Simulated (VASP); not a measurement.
# ZnCu2SnSe4: which input changes matter

Which changes to a sound input spoil a run on ZnCu2SnSe4, which are harmless, and which give a warning? All runs use PBE. The start is a computed cell from the Materials Project.

Method: PBE, no spin polarisation; plane waves and PAW (Zn, Cu, Sn_d, Se), in VASP 6.6.1.

**1. Starting point**

It takes space group I-4 (No. 82, tetragonal). Conventional cell: a = 5.771 Å, b = 5.771 Å, c = 11.480 Å, α = 90.00°, β = 90.00°, γ = 90.00°. Nearest to Zn lie 4 Se at 2.49 Å. Cu has 4 Se at 2.44 Å nearest. Nearest to Cu lie 4 Se at 2.44 Å. Nearest to Sn lie 4 Se at 2.62 Å. Nearest to Se lie 2 Cu at 2.44 Å and 1 Zn at 2.49 Å and 1 Sn at 2.62 Å. Farther neighbours and most contacts between anions are not listed.

**2. Reference run**

A single point gives energy, forces and stress at these settings. PBE, the usual starting point, adds the gradient of the density.

INCAR reads:

```
SYSTEM = ZnCu2SnSe4
PREC = Accurate
ENCUT = 400
EDIFF = 1E-06
NELM = 100
ISMEAR = -1
SIGMA = 0.05
LREAL = .FALSE.
ALGO = Normal
GGA = PE
NBANDS = 44
LASPH = .TRUE.
LORBIT = 11
LWAVE = .FALSE.
LCHARG = .FALSE.
KPAR = 8
ISIF = 2
```

POSCAR reads:

```
ZnCu2SnSe4
1.0
   -2.8856370000      2.8856370000      5.7398310000
    2.8856370000     -2.8856370000      5.7398310000
    2.8856370000      2.8856370000     -5.7398310000
Zn Cu Sn Se
1 2 1 4
Direct
    0.7500000000      0.2500000000      0.5000000000
    0.2500000000      0.7500000000      0.5000000000
    0.0000000000      0.0000000000      0.0000000000
    0.5000000000      0.5000000000      0.0000000000
    0.6297540000      0.6365340000      0.5262470000
    0.1102870000      0.1035070000      0.4737530000
    0.8964930000      0.3702460000      0.0067800000
    0.3634660000      0.8897130000      0.9932200000
```

KPOINTS reads:

```
Automatic mesh
0
Gamma
5 5 5
0 0 0
```

The projector-augmented-wave data sets are Zn, Cu, Sn_d and Se (PBE family, release 64).

The run is started by

```
$ mpirun -np 8 vasp_std
```

What it wrote:

```text
[banner, memory and clock lines left out]
running    8 mpi-ranks, on    1 nodes
 distrk:  each k-point on    1 cores,    8 groups
 distr:  one band on    1 cores,    1 groups

 POSCAR found type information on POSCAR ZnCuSnSe
 POSCAR found :  4 types and       8 ions
|                                                                             |
|           W    W    AA    RRRRR   N    N  II  N    N   GGGG   !!!           |
|           W    W   A  A   R    R  NN   N  II  NN   N  G    G  !!!           |
|           W    W  A    A  R    R  N N  N  II  N N  N  G       !!!           |
|           W WW W  AAAAAA  RRRRR   N  N N  II  N  N N  G  GGG   !            |
|           WW  WW  A    A  R   R   N   NN  II  N   NN  G    G                |
|           W    W  A    A  R    R  N    N  II  N    N   GGGG   !!!           |
|                                                                             |
|     For optimal performance we recommend to set                             |
|       NCORE = 2 up to number-of-cores-per-socket                            |
|     NCORE specifies how many cores store one orbital (NPAR=cpu/NCORE).      |
|     This setting can greatly improve the performance of VASP for DFT.       |
|     The default, NCORE=1 might be grossly inefficient on modern             |
|     multi-core architectures or massively parallel machines. Do your        |
|     Unfortunately you need to use the default for GW and RPA                |
|     calculations (for HF NCORE is supported but not extensively tested      |
|     yet).                                                                   |
|                                                                             |

 LDA part: xc-table for (Slater+PW92), standard interpolation
 POSCAR, INCAR and KPOINTS ok, starting setup
 FFT: planning ... GRIDC
 FFT: planning ... GRID_SOFT
 FFT: planning ... GRID
 WAVECAR not read
 entering main loop
       N       E                     dE             d eps       ncg     rms          rms(c)
DAV:   1     0.638906694865E+03    0.63891E+03   -0.27008E+04  1852   0.163E+03
DAV:   2     0.717504319481E+02   -0.56716E+03   -0.55194E+03  1852   0.436E+02
DAV:   3    -0.246885519101E+02   -0.96439E+02   -0.94319E+02  2336   0.186E+02
DAV:   4    -0.311053797759E+02   -0.64168E+01   -0.63264E+01  2356   0.483E+01
DAV:   5    -0.313821168526E+02   -0.27674E+00   -0.27619E+00  2564   0.109E+01    0.122E+01
DAV:   6    -0.316186907723E+02   -0.23657E+00   -0.33454E+01  2832   0.911E+01    0.972E+00
DAV:   7    -0.295108205479E+02    0.21079E+01   -0.81882E+00  2412   0.687E+01    0.468E+00
DAV:   8    -0.297004717263E+02   -0.18965E+00   -0.40554E+00  2948   0.254E+01    0.330E+00
DAV:   9    -0.295929853306E+02    0.10749E+00   -0.12311E+00  2548   0.190E+01    0.748E-01
DAV:  10    -0.295878726693E+02    0.51127E-02   -0.93502E-02  2684   0.635E+00    0.234E-01
DAV:  11    -0.295888967011E+02   -0.10240E-02   -0.14679E-02  2832   0.240E+00    0.201E-01
DAV:  12    -0.295893068480E+02   -0.41015E-03   -0.36234E-03  2784   0.116E+00    0.665E-02
DAV:  13    -0.295893254042E+02   -0.18556E-04   -0.75092E-04  2872   0.422E-01    0.161E-02
DAV:  14    -0.295893377862E+02   -0.12382E-04   -0.76069E-05  2372   0.531E-02    0.116E-02
DAV:  15    -0.295893461111E+02   -0.83249E-05   -0.15164E-05  2400   0.414E-02    0.444E-03
DAV:  16    -0.295893469897E+02   -0.87867E-06   -0.17572E-06  1640   0.122E-02
   1 F= -.29589347E+02 E0= -.29588018E+02  d E =-.265887E-02
```

It took 35 s on 8 MPI ranks of Intel Xeon Platinum 8124M at 3.00GHz (Skylake/Cascade Lake), shared host; peak memory 3.2 GiB.

The logs omit lines about the potential files and the build; timing stands in the text.

OUTCAR, selected parts (step 2):

```text
ion  position               nearest neighbor table
   1  0.750  0.250  0.500-   7 2.49   5 2.49   6 2.49   8 2.49
   2  0.250  0.750  0.500-   5 2.44   6 2.44   8 2.44   7 2.44
   3  0.000  0.000  0.000-   5 2.44   6 2.44   7 2.44   8 2.44
   4  0.500  0.500  0.000-   5 2.62   8 2.62   7 2.62   6 2.62
   5  0.630  0.637  0.526-   2 2.44   3 2.44   1 2.49   4 2.62
   6  0.110  0.104  0.474-   2 2.44   3 2.44   1 2.49   4 2.62
   7  0.896  0.370  0.007-   2 2.44   3 2.44   1 2.49   4 2.62
   8  0.363  0.890  0.993-   2 2.44   3 2.44   1 2.49   4 2.62

  LATTYP: Found a body centered tetragonal cell.
 ALAT       =     5.7712740000
 C/A-ratio  =     1.9891036191

 Subroutine GETGRP returns: Found  4 space group operations
 (whereof  4 operations were pure point group operations)

The static configuration has the point symmetry S_4 .

 Found     21 irreducible k-points:

   k-points           NKPTS =     21   k-points in BZ     NKDIM =     21   number of bands    NBANDS=     44

   dimension x,y,z NGX =    48 NGY =   48 NGZ =   48
   dimension x,y,z NGXF=    96 NGYF=   96 NGZF=   96

   ENCUT  =  400.0 eV  29.40 Ry    5.42 a.u.  11.48 11.48 11.48*2*pi/ulx,y,z

   NELECT =      72.0000    total number of electrons

 k-points in reciprocal lattice and weights: Automatic mesh
   0.00000000  0.00000000  0.00000000       0.008
   0.20000000 -0.00000000  0.00000000       0.064
   0.40000000  0.00000000 -0.00000000       0.064
   0.20000000  0.20000000  0.00000000       0.064
   0.40000000  0.20000000  0.00000000       0.064
  -0.40000000 -0.20000000 -0.40000000       0.064
  -0.40000000  0.20000000  0.00000000       0.064
   0.40000000 -0.20000000 -0.20000000       0.064
  -0.20000000  0.20000000  0.00000000       0.032
[...]
-0.40000000  0.40000000  0.40000000       0.032
  -0.40000000 -0.40000000  0.40000000       0.016

 average (electrostatic) potential at core
       1 -35.8670       2 -66.8249       3 -66.8572       4-104.1651       5 -54.9919
       6 -54.9919       7 -54.9919       8 -54.9919

 E-fermi :   3.6562

 k-point     1 :       0.0000    0.0000    0.0000
  band No.  band energies     occupation
    ...
     33       2.1320      2.00000
     34       3.3306      1.99703
     35       3.5753      1.66856
     36       3.5753      1.66856
     37       3.6237      1.31405
     38       5.3680      0.00000
     39       5.8784      0.00000
     40       7.0055      0.00000
     41       7.0055      0.00000
     42       8.0414      0.00000
    ...

 k-point     2 :       0.2000   -0.0000    0.0000
  band No.  band energies     occupation
    ...
     32       2.1017      2.00000
     33       2.2371      2.00000
     34       2.6302      2.00000
     35       3.2563      1.99933
     36       3.4642      1.95787
     37       4.3846      0.00000
     38       5.9114      0.00000
     39       6.1684      0.00000
     40       6.7138      0.00000
     41       6.8096      0.00000
    ...

 k-point     3 :       0.4000    0.0000   -0.0000
  band No.  band energies     occupation
    ...
     32       2.1849      2.00000
     33       2.3659      2.00000
     34       2.5042      2.00000
     35       2.6872      2.00000
     36       3.1511      1.99992
     37       4.8178      0.00000
     38       6.3017      0.00000
     39       6.4500      0.00000
     40       7.1282      0.00000
     41       7.2691      0.00000
    ...

  Total        0.0690081      0.0690081      0.2154767     -0.0000001      0.0000000      0.0000000
  in kB        0.5783201      0.5783201      1.8057952     -0.0000004      0.0000000      0.0000000
  external PRESSURE =       0.9874785 kB  Pullay stress =       0.0000000 kB

  energy-cutoff  :      400.00
  volume of cell :      191.18
      direct lattice vectors                 reciprocal lattice vectors
    -2.885637000  2.885637000  5.739831000     0.000000000  0.173271967  0.087110579
     2.885637000 -2.885637000  5.739831000     0.173271967  0.000000000  0.087110579
     2.885637000  2.885637000 -5.739831000     0.173271967  0.173271967  0.000000000

 POSITION                                       TOTAL-FORCE (eV/Angst)
 -----------------------------------------------------------------------------------
     -0.00000      2.88564      2.86992        -0.000000      0.000000      0.000000
      2.88564     -0.00000      2.86992        -0.000000      0.000000      0.000000
      0.00000      0.00000      0.00000        -0.000000      0.000000      0.000000
      0.00000      0.00000      5.73983        -0.000000      0.000000      0.000000
      1.53812      1.49899      4.24771         0.091636     -0.011909     -0.024365
      1.34751      1.38664     -1.49212        -0.091636      0.011909     -0.024365
     -1.49899      1.53812      7.23195         0.011909      0.091636      0.024365
      4.38463      1.34751      1.49212        -0.011909     -0.091636      0.024365
 -----------------------------------------------------------------------------------
    total drift:                                0.000048      0.000048      0.000045

  FREE ENERGIE OF THE ION-ELECTRON SYSTEM (eV)
  ---------------------------------------------------
  free  energy   TOTEN  =       -29.5893469897 eV

  energy  without entropy=      -29.5866881198  energy(sigma->0) =      -29.58801755

 total charge
# of ion       s       p       d       tot
------------------------------------------
    1        0.539   0.417   9.778  10.735
    2        0.361   0.319   9.261   9.940
    3        0.362   0.316   9.260   9.938
    4        1.158   1.009  10.042  12.210
    5        1.453   2.348   0.042   3.843
    6        1.453   2.348   0.042   3.843
    7        1.453   2.348   0.042   3.843
    8        1.453   2.348   0.042   3.843
--------------------------------------------------
tot          8.232  11.453  38.510  58.196

[... 3 further parts left out ...]
```

This run has no spin polarisation, although Cu can carry a moment. The k-mesh is coarse for a metal.

This step gave:

```
SCF cycles              : 16
electrons               : 72
bands                   : 44
irreducible k-points    : 21
symmetry operations     : 4
free energy (TOTEN)     : -29.59 eV
energy at zero smearing : -29.59 eV
Fermi energy            : 3.656 eV
pressure                : 0.09875 GPa
metallic                : yes
```

Force by atom:

```csv
atom,x (eV/Å),y (eV/Å),z (eV/Å),size
Zn1,0.0000,0.0000,0.0000,0.0000
Cu2,0.0000,0.0000,0.0000,0.0000
Cu3,0.0000,0.0000,0.0000,0.0000
Sn4,0.0000,0.0000,0.0000,0.0000
Se5,0.0916,-0.0119,-0.0244,0.0956
Se6,-0.0916,0.0119,-0.0244,0.0956
Se7,0.0119,0.0916,0.0244,0.0956
Se8,-0.0119,-0.0916,0.0244,0.0956
```

The pressure is 0.10 GPa and the largest force 0.096 eV/Å, so the cell is not at a minimum at these settings.

**3. Total energy, forces and stress (PBE), changed input**

A single point gives energy, forces and stress at these settings. Some settings are moved from the usual, to see what they do.

INCAR, as its differences from that of step 2:

```diff
@@ -10,3 +10,3 @@
 GGA = PE
-NBANDS = 44
+NBANDS = 48
 LASPH = .TRUE.
@@ -17 +17,2 @@
 ISIF = 2
+ISYM = 1
```

POSCAR is that of step 2.

KPOINTS is that of step 2.

The run is started by

```
$ mpirun -np 8 vasp_std
```

What it wrote:

```text
[banner, memory and clock lines left out]
running    8 mpi-ranks, on    1 nodes
 distrk:  each k-point on    1 cores,    8 groups
 distr:  one band on    1 cores,    1 groups

 POSCAR found type information on POSCAR ZnCuSnSe
 POSCAR found :  4 types and       8 ions
 [... a notice as in an earlier step ...]

 LDA part: xc-table for (Slater+PW92), standard interpolation
 POSCAR, INCAR and KPOINTS ok, starting setup
 FFT: planning ... GRIDC
 FFT: planning ... GRID_SOFT
 FFT: planning ... GRID
 WAVECAR not read
 entering main loop
       N       E                     dE             d eps       ncg     rms          rms(c)
DAV:   1     0.631767579353E+03    0.63177E+03   -0.26728E+04  2032   0.149E+03
DAV:   2     0.687124077520E+02   -0.56306E+03   -0.53847E+03  2024   0.417E+02
DAV:   3    -0.253059726019E+02   -0.94018E+02   -0.91546E+02  2496   0.172E+02
DAV:   4    -0.311269297621E+02   -0.58210E+01   -0.57667E+01  2504   0.437E+01
DAV:   5    -0.313814504683E+02   -0.25452E+00   -0.25435E+00  2712   0.101E+01    0.122E+01
DAV:   6    -0.316381818772E+02   -0.25673E+00   -0.29235E+01  3048   0.834E+01    0.970E+00
DAV:   7    -0.295441246339E+02    0.20941E+01   -0.76122E+00  2736   0.632E+01    0.457E+00
DAV:   8    -0.296795132890E+02   -0.13539E+00   -0.30281E+00  3272   0.218E+01    0.307E+00
DAV:   9    -0.295957948754E+02    0.83718E-01   -0.97623E-01  2824   0.165E+01    0.785E-01
DAV:  10    -0.295878662596E+02    0.79286E-02   -0.78109E-02  2920   0.550E+00    0.197E-01
DAV:  11    -0.295889185590E+02   -0.10523E-02   -0.11355E-02  3192   0.185E+00    0.185E-01
DAV:  12    -0.295893206720E+02   -0.40211E-03   -0.20241E-03  3128   0.917E-01    0.590E-02
DAV:  13    -0.295893323512E+02   -0.11679E-04   -0.62141E-04  3136   0.401E-01    0.206E-02
DAV:  14    -0.295893388963E+02   -0.65451E-05   -0.74193E-05  2888   0.955E-02    0.126E-02
DAV:  15    -0.295893458386E+02   -0.69423E-05   -0.19797E-05  2768   0.440E-02    0.586E-03
DAV:  16    -0.295893469988E+02   -0.11602E-05   -0.20648E-06  1896   0.197E-02    0.202E-03
DAV:  17    -0.295893469894E+02    0.93632E-08   -0.10704E-06  1648   0.105E-02
   1 F= -.29589347E+02 E0= -.29588018E+02  d E =-.265881E-02
```

It took 39 s on 8 MPI ranks; peak memory 3.4 GiB.

From OUTCAR (step 3):

```text
The static configuration has the point symmetry S_4 .

 Found     21 irreducible k-points:

   k-points           NKPTS =     21   k-points in BZ     NKDIM =     21   number of bands    NBANDS=     48

   NELECT =      72.0000    total number of electrons

 E-fermi :   3.6561

 k-point     1 :       0.0000    0.0000    0.0000
  band No.  band energies     occupation
    ...
     33       2.1319      2.00000
     34       3.3306      1.99703
     35       3.5753      1.66856
     36       3.5753      1.66855
     37       3.6236      1.31406
     38       5.3681      0.00000
     39       5.8785      0.00000
     40       7.0055      0.00000
     41       7.0055      0.00000
     42       8.0414      0.00000
    ...

 k-point     2 :       0.2000   -0.0000    0.0000
  band No.  band energies     occupation
    ...
     32       2.1017      2.00000
     33       2.2370      2.00000
     34       2.6302      2.00000
     35       3.2563      1.99933
     36       3.4642      1.95787
     37       4.3846      0.00000
     38       5.9116      0.00000
     39       6.1685      0.00000
     40       6.7139      0.00000
     41       6.8096      0.00000
    ...

  Total        0.0894815      0.0894815      0.2360051     -0.0000001      0.0000000      0.0000000
  in kB        0.7498966      0.7498966      1.9778324     -0.0000009      0.0000000      0.0000000
  external PRESSURE =       1.1592085 kB  Pullay stress =       0.0000000 kB

 POSITION                                       TOTAL-FORCE (eV/Angst)
 -----------------------------------------------------------------------------------
     -0.00000      2.88564      2.86992         0.000000     -0.000000      0.000000
      2.88564     -0.00000      2.86992         0.000000      0.000000      0.000000
      0.00000      0.00000      0.00000         0.000000     -0.000000      0.000000
      0.00000      0.00000      5.73983         0.000000      0.000000      0.000000
      1.53812      1.49899      4.24771         0.091670     -0.011816     -0.024551
      1.34751      1.38664     -1.49212        -0.091670      0.011816     -0.024551
     -1.49899      1.53812      7.23195         0.011816      0.091670      0.024551
      4.38463      1.34751      1.49212        -0.011816     -0.091670      0.024551
 -----------------------------------------------------------------------------------
    total drift:                                0.000048      0.000047      0.000044

  FREE ENERGIE OF THE ION-ELECTRON SYSTEM (eV)
  ---------------------------------------------------
  free  energy   TOTEN  =       -29.5893469894 eV

  energy  without entropy=      -29.5866881753  energy(sigma->0) =      -29.58801758

[... 8 parts as in an earlier step ...]

[... 5 further parts left out ...]
```

Empty bands beyond the smearing tail don't enter the ground state, so NBANDS mostly costs time.

Numbers from this step:

```
SCF cycles : 17
bands      : 48
pressure   : 0.1159 GPa
```

Force by atom:

```csv
atom,x (eV/Å),y (eV/Å),z (eV/Å),size
Zn1,0.0000,0.0000,0.0000,0.0000
Cu2,0.0000,0.0000,0.0000,0.0000
Cu3,0.0000,0.0000,0.0000,0.0000
Sn4,0.0000,0.0000,0.0000,0.0000
Se5,0.0917,-0.0118,-0.0246,0.0956
Se6,-0.0917,0.0118,-0.0246,0.0956
Se7,0.0118,0.0917,0.0246,0.0956
Se8,-0.0118,-0.0917,0.0246,0.0956
```

Against the reference run the energy at zero smearing moves by -0.00 meV an atom and the pressure by +0.02 GPa.

(Continued in part 2 of 3.)

[Lines on the potential files, build, host, timing and source positions are cut from VASP's logs without a mark.]

[Logs are printed without paths, hosts, clocks, repeated set-up lines and the standing remarks that a program may print on its own settings, such as how far it seeks lower states.]

[Hosts, paths, dates, database ids (printed as entryN), source tags and the programs' standing remarks are cut or masked in the printed files.]

[A measured line is paired with the nearest computed mode of its activity, which favours agreement.]

[In band tables of VASP the shares of atoms and orbitals are scaled to a sum of 1 inside the atoms' spheres.]
